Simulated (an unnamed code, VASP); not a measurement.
# GaAs: VASP beside the unnamed code, part 2 of 2

Wanted: the spread between two codes on one cell, functional and k mesh. The structure shown is the end of the unnamed-code relaxation below.

VASP 6.6.1 and the unnamed code.

So far. Step 3 (VASP: single point, PBEsol, pair 1): The run ends at a pressure of 2.61 GPa.

### 6. VASP: single point, PBEsol, pair 2

Level of this step: PBEsol; plane waves and PAW (As, Ga_d) (VASP).

The same cell, functional, mesh and smearing now go to VASP, with its own data sets.

INCAR reads:

```
SYSTEM = GaAs
PREC = Accurate
ENCUT = 500
EDIFF = 1E-06
NELM = 120
ISMEAR = -1
SIGMA = 0.05
LREAL = .FALSE.
ALGO = Normal
GGA = PS
NBANDS = 24
LORBIT = 11
LWAVE = .FALSE.
LCHARG = .FALSE.
ISIF = 2
LASPH = .TRUE.
GGA_COMPAT = .FALSE.
KPAR = 2
```

POSCAR reads:

```
GaAs
1.0
    3.7125693000      0.0000000000      0.0000000000
    0.0000000000      3.7125693000      0.0000000000
    0.0000000000      0.0000000000      5.3427823700
As Ga
2 2
Direct
    0.0000000000      0.0000000000      0.5000000000
    0.5000000000      0.5000000000      0.0000000000
    0.0000000000      0.0000000000      0.0000000000
    0.5000000000      0.5000000000      0.5000000000
```

KPOINTS reads:

```
Automatic mesh
0
Gamma
12 12 8
0 0 0
```

PAW data sets: As and Ga_d (PBE family, release 64).

Launch:

```sh
$ mpirun -np 2 vasp_std
```

Numbers of over 12 decimals in the logs are rounded to 6 here.

Output:

```text
[banner, memory and clock lines left out]
running    2 mpi-ranks, on    1 nodes
[...]
[... a notice as in an earlier step ...]

 LDA part: xc-table for (Slater+PW92), standard interpolation
 POSCAR, INCAR and KPOINTS ok, starting setup
[...]
entering main loop
       N       E                     dE             d eps       ncg     rms          rms(c)
DAV:   1     0.220307178241E+03    0.22031E+03   -0.17302E+04  7024   0.222E+03
DAV:   2     0.539037812705E+01   -0.21492E+03   -0.20948E+03  7280   0.445E+02
DAV:   3    -0.167562045969E+02   -0.22147E+02   -0.21840E+02  8176   0.114E+02
DAV:   4    -0.173015527278E+02   -0.54535E+00   -0.54378E+00  8040   0.193E+01
[...]
DAV:  10    -0.171084171571E+02    0.25287E-05   -0.86470E-05  8464   0.786E-02    0.321E-02
DAV:  11    -0.171084156600E+02    0.14971E-05   -0.34867E-05  9288   0.798E-02    0.450E-03
DAV:  12    -0.171084150050E+02    0.65498E-06   -0.51106E-06  7672   0.253E-02
   1 F= -.17108415E+02 E0= -.17098510E+02  d E =-.198102E-01
```

Parts of OUTCAR (step 6):

```text
  Total        0.9371293      0.9371293      0.0992364      0.0000000     -0.0000000      0.0000000
  in kB       20.3888841     20.3888841      2.1590605      0.0000000     -0.0000000      0.0000000
  external PRESSURE =      14.3122762 kB  Pullay stress =       0.0000000 kB

 POSITION                                       TOTAL-FORCE (eV/Angst)
 -----------------------------------------------------------------------------------
      0.00000      0.00000      2.67139         0.000000      0.000000      0.000000
      1.85628      1.85628      0.00000         0.000000      0.000000      0.000000
      0.00000      0.00000      0.00000         0.000000      0.000000      0.000000
      1.85628      1.85628      2.67139        -0.000000     -0.000000     -0.000000
 -----------------------------------------------------------------------------------
    total drift:                                0.000000      0.000000      0.000000

  FREE ENERGIE OF THE ION-ELECTRON SYSTEM (eV)
  ---------------------------------------------------
  free  energy   TOTEN  =       -17.1084150050 eV

  energy  without entropy=      -17.0886048174  energy(sigma->0) =      -17.09850991

[... 1 part as in an earlier step ...]

[... 2 further parts left out ...]
[key lines of the parts left out:]
E-fermi :   5.6844
```

The run ends at a pressure of 1.43 GPa.

### 7. Comparison

What differs besides the data sets and the points named for the pairs above, as far as they apply: the data sets hold 56 valence electrons in the unnamed code (on its PAW soft_1 files) and 36 in VASP. Total energies have different zeros and are not compared.

Compared:

| quantity | unnamed code | VASP | difference |
| --- | --- | --- | --- |
| pressure (GPa) | 1.21 | 1.43 | -0.22 |

### 8. The unnamed code: relaxation, PBEsol

This run makes the geometry at which the two programs are then compared. The cell compared in this pair holds 75.68 Å³, against 73.64 Å³ for the pair before.

The structure compared here is the end of the unnamed-code relaxation.

input.yaml reads:

```yaml
crystal:
  lattice:
    - [3.7875707, 0.0, 0.0]
    - [0.0, 3.7875707, 0.0]
    - [0.0, 0.0, 5.2715796]
  atoms:
    - { symbol: As, position: [0.0, 0.0, 0.5] }
    - { symbol: As, position: [0.5, 0.5, 0.0] }
    - { symbol: Ga, position: [0.0, 0.0, 0.0] }
    - { symbol: Ga, position: [0.5, 0.5, 0.5] }
kpoints:
  mp_grid: { grid: [12, 12, 8] }
scf:
  occupations: { method: fermi_dirac, width: 0.05 }
hamiltonian:
  xc: pbesol
  pseudopotentials: { kind: paw, paw: { folder: soft_1 }, xc_functional: pbe }
basis:
  ecutwfc: 600
output:
  forces: true
  stress: true
  write_density: true
  write_potential: true
  elf: true
  volumetric_format: npy
relax:
  f_tol: 0.005
  max_steps: 70
  cell: { stress_tol: 0.02, p_target: 0, fix: [a, b, alpha, beta, gamma] }
```

Launch:

```sh
$ dft run input.yaml --threads 4 --pin off --max-ram 10240MiB --backend cpu --events-out ev --progress --plain --runs-dir out
```

Output:

```text
[...]
Crystal: 4 atoms, lattice volume = 75.624 Å³
Basis set: ecut = 600 eV, 2493 PW (Γ), exchange–correlation on 64×64×90 points (8 copies of the dense FFT grid, shifted against one another)
Bands: 34, of which v1, the nominal top of the filled ones, is band 28 counted from 1 (27 counted from 0)
Symmetry: 32 space group operations
[...]
k-points: 140 of 1152
[...]
--- Relaxed structure (3 steps of the walk, 3 accepted, 1 SCFs on fresh bases) ---
[...]
cell:  # Å, volume = 75.6779 Å³
    - [3.7875707, 0, 0.0]
    - [0, 3.7875707, 0.0]
    - [0.0, 0.0, 5.275302]
  atoms:
    - { symbol: As, position: [0, 0, 0.5] }
    - { symbol: As, position: [0.500000, 0.500000, 0] }
    - { symbol: Ga, position: [0, 0, 0] }
    - { symbol: Ga, position: [0.500000, 0.500000, 0.5] }
[key lines of the parts left out:]
SCF converged after 5 iterations
Free energy (F): -17112.672168 eV
Fermi energy:    10.175622 eV
P = ⅓ Tr σ = -1.0489 GPa (-10.489 kbar)
```

It took 25 s on 4 threads of Arm Neoverse V2, shared host; peak memory 0.76 GiB.

### 9. VASP: single point, PBEsol, pair 3

The same cell, functional, mesh and smearing now go to VASP, with its own data sets.

INCAR is that of step 6.

POSCAR reads:

```
GaAs
1.0
    3.7875707000      0.0000000000      0.0000000000
    0.0000000000      3.7875707000      0.0000000000
    0.0000000000      0.0000000000      5.2753021116
As Ga
2 2
Direct
    0.0000000000      0.0000000000      0.5000000000
    0.5000000000      0.5000000000      0.0000000000
    0.0000000000      0.0000000000      0.0000000000
    0.5000000000      0.5000000000      0.5000000000
```

KPOINTS is that of step 6.

Launch:

```sh
$ mpirun -np 2 vasp_std
```

Output:

```text
[... set-up lines as in an earlier step ...]
 entering main loop
       N       E                     dE             d eps       ncg     rms          rms(c)
DAV:   1     0.221659694041E+03    0.22166E+03   -0.17271E+04  7016   0.220E+03
DAV:   2     0.533141575118E+01   -0.21633E+03   -0.21047E+03  7352   0.445E+02
DAV:   3    -0.167630638872E+02   -0.22094E+02   -0.21852E+02  8296   0.114E+02
DAV:   4    -0.172977702422E+02   -0.53471E+00   -0.53317E+00  7912   0.192E+01
[...]
DAV:  11    -0.171132107756E+02    0.12074E-05   -0.42296E-05  9152   0.837E-02    0.539E-03
DAV:  12    -0.171132097708E+02    0.10048E-05   -0.64570E-06  7920   0.274E-02    0.230E-03
DAV:  13    -0.171132096271E+02    0.14371E-06   -0.49253E-07  4560   0.514E-03
   1 F= -.17113210E+02 E0= -.17103509E+02  d E =-.194005E-01
```

Parts of OUTCAR (step 9):

```text
  Total       -0.6492450     -0.6492450      0.1056082      0.0000000     -0.0000000      0.0000000
  in kB      -13.7451782    -13.7451782      2.2358330      0.0000000     -0.0000000      0.0000000
  external PRESSURE =      -8.4181745 kB  Pullay stress =       0.0000000 kB

 POSITION                                       TOTAL-FORCE (eV/Angst)
 -----------------------------------------------------------------------------------
      0.00000      0.00000      2.63765         0.000000      0.000000     -0.000000
      1.89379      1.89379      0.00000         0.000000      0.000000     -0.000000
      0.00000      0.00000      0.00000         0.000000      0.000000     -0.000000
      1.89379      1.89379      2.63765        -0.000000     -0.000000      0.000000
 -----------------------------------------------------------------------------------
    total drift:                                0.000000      0.000000      0.000000

  FREE ENERGIE OF THE ION-ELECTRON SYSTEM (eV)
  ---------------------------------------------------
  free  energy   TOTEN  =       -17.1132096271 eV

  energy  without entropy=      -17.0938090936  energy(sigma->0) =      -17.10350936

[... 1 part as in an earlier step ...]

[... 2 further parts left out ...]
[key lines of the parts left out:]
E-fermi :   5.4033
```

The run ends at a pressure of -0.84 GPa.

### 10. Side by side

What differs besides the data sets and the points named for the pairs above, as far as they apply: the data sets hold 56 valence electrons in the unnamed code (on its PAW soft_1 files) and 36 in VASP. Total energies have different zeros and are not compared.

Compared:

| quantity | unnamed code | VASP | difference |
| --- | --- | --- | --- |
| pressure (GPa) | -1.05 | -0.84 | -0.21 |

### 11. Summary of results

```
difference in pressure (single point, PBEsol, pair 1) : -0.24 GPa
difference in pressure (single point, PBEsol, pair 2) : -0.22 GPa
difference in pressure (single point, PBEsol, pair 3) : -0.21 GPa
```

What this shows: The difference in pressure is -0.24 GPa (single point, PBEsol, pair 1), within the 1 GPa picked in this series as the mark of a large difference. The data sets hold unlike numbers of valence electrons (56 in the unnamed code and 36 in VASP), so part of the differences may come from the potentials. 2 further pairs of this series are not shown here. Such differences can come from data sets, numerical settings and the points named under the comparisons, not from the functional's error against experiment.

[Lines on the potential files, build, host, timing and source positions are cut from VASP's logs without a mark.]

[Logs are printed without paths, hosts, clocks, repeated set-up lines and the standing remarks that a program may print on its own settings, such as how far it seeks lower states.]

[Hosts, paths, dates, database ids (printed as entryN), source tags and the programs' standing remarks are cut or masked in the printed files.]

[VASP runs that did not converge can be left out without a line of their own.]
